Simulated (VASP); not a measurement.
A convergence study with VASP on Bi (a7): one setting is varied, all else stays as given below, so the limit is that of these other settings. The cell's lengths are 1 % over those of the tabulated start and one atom is moved, so it is off equilibrium.

```
Bi
1.0
    4.20748    -2.29775     0.00000
    4.20748     2.29775     0.00000
    2.95265     0.00000     3.77682
Bi
2
Direct
  0.23400   0.23400   0.23400
  0.77320   0.77320   0.76600
```

Level of theory: PBE GGA, VASP's PBE PAW potentials (set 64) (plane waves; VASP 6.6.1). The tightest run used: 700 eV cut-off, 11×11×11 Γ-centred mesh, first-order Methfessel-Paxton smearing of 0.10 eV, potentials Bi_d.

The reference is ENCUT = 700, which took about 20 core-minutes. Costs are core time on shared hosts, one run each; read them as rough ratios.

Task: Of the settings ENCUT = 150; ENCUT = 200; ENCUT = 250; ENCUT = 300; ENCUT = 350; ENCUT = 400; ENCUT = 450; ENCUT = 500; ENCUT = 550; ENCUT = 600; ENCUT = 650; ENCUT = 700, which is the lowest that keeps the difference from the reference in E (eV/atom) within 0.005 from there on, and what does it cost?

Result: ENCUT = 250; its cost over the reference is about 1/4.
| setting | difference in E (eV/atom) | cost over the reference |
|---|---|---|
| ENCUT = 150 | 6.1032 | about 1/10 |
| ENCUT = 200 | 0.1795 | about 1/8 |
| ENCUT = 250 | 0.0000 | about 1/4 |
| ENCUT = 300 | 0.0004 | about 1/5 |
| ENCUT = 350 | 0.0020 | about 1/3 |
| ENCUT = 400 | 0.0002 | about 1/3 |
| ENCUT = 450 | 0.0002 | within a factor of 2 |
| ENCUT = 500 | 0.0001 | within a factor of 2 |
| ENCUT = 550 | 0.0002 | within a factor of 2 |
| ENCUT = 600 | 0.0000 | within a factor of 2 |
| ENCUT = 650 | 0.0000 | within a factor of 2 |
| ENCUT = 700 | 0.0000 | reference |

Left out are rungs that failed or repeat a setting and relaxations that didn't move; long series are thinned to 24 rows.

The compound is Bi in the a7 structure. The cell was not relaxed at this level, it is distorted from the ideal structure.
